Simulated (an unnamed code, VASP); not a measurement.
AlPCl2: VASP beside the unnamed code

```
Al P Cl
1.0
     3.77268    0.00000    0.00000
    -1.88634    3.26724    0.00000
     0.00000    0.00000   33.96000
Al P Cl
1 1 2
Direct
  0.33333 0.66667 0.48435
  0.66667 0.33333 0.45951
  0.33333 0.66667 0.54595
  0.66667 0.33333 0.39888
```

Change from the starting cell: biaxial strain -0.040, atoms relaxed.

Alike in both runs: functional PBE; dispersion D3(BJ); k mesh 9 × 9 × 1; occupations gaussian, width 0.02 eV; no spin polarisation.

The unnamed code relaxed the structure, and its values are those at the end. VASP's run is a single point on that final structure, the one shown.

```csv
,VASP,unnamed code
version,VASP 6.6.1,unnamed code
potentials or method,"VASP PAW PBE potentials, release 64 (Al, P, Cl)","scalar-relativistic, plane waves, PAW"
plane-wave cutoff (eV),520,420
valence electrons in the cell,22,22
```

```csv
,VASP,unnamed code,unnamed code less VASP
gap on the k mesh at the Fermi level (eV),1.64,1.63,-0.016
least direct gap on the mesh (eV),1.64,1.63,-0.016
rms of the force components (eV/Å),0.043,0.000,-0.0432
```

The unnamed code warned: «stress_scf_threshold_loose».
